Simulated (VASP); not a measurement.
Input:

```
CELL_PARAMETERS angstrom
      0.00000     3.16418     3.16418
      3.16418     0.00000     3.16418
      3.16418     3.16418     0.00000
ATOMIC_POSITIONS crystal
  Mg 0.25000 0.25000 0.25000
  Mg 0.75000 0.75000 0.75000
  Si 0.00000 0.00000 0.00000
```

All values below come from r2SCAN meta-GGA, VASP's PBE PAW potentials (set 64) (plane waves; VASP). Settings: 480 eV cut-off, 6×6×6 Γ-centred mesh, Gaussian smearing of 0.050 eV, potentials Mg Si.

The ions, cell shape and volume at an external pressure of 1.0 GPa are relaxed. Give the cell that the relaxation ends in.

```
CELL_PARAMETERS angstrom
      0.00000     3.14650     3.14650
      3.14650     0.00000     3.14650
      3.14650     3.14650     0.00000
ATOMIC_POSITIONS crystal
  Mg 0.25000 0.25000 0.25000
  Mg 0.75000 0.75000 0.75000
  Si 0.00000 0.00000 0.00000
```
Space group Fm-3m (225), at a tolerance of 0.03 Å.

How do energy and volume change from the first to the last step?

The energy (σ→0) changes by +1.0 meV/atom and the volume by -1.7 %, in 3 ionic steps.

```json
[
 {"step": "1", "E(σ→0) (eV)": "-17.6692", "max force (eV/Å)": "0.000", "pressure (GPa)": "-0.02", "volume (Å³)": "63.36"},
 {"step": "2", "E(σ→0) (eV)": "-17.6649", "max force (eV/Å)": "0.000", "pressure (GPa)": "1.18", "volume (Å³)": "62.13"},
 {"step": "3", "E(σ→0) (eV)": "-17.6661", "max force (eV/Å)": "0.000", "pressure (GPa)": "1.01", "volume (Å³)": "62.30"}
]
```

The compound is Mg2Si in the antifluorite structure. This run relaxes it under an external pressure of 1 GPa. Symmetry was kept, so distortions that lower it aren't found.
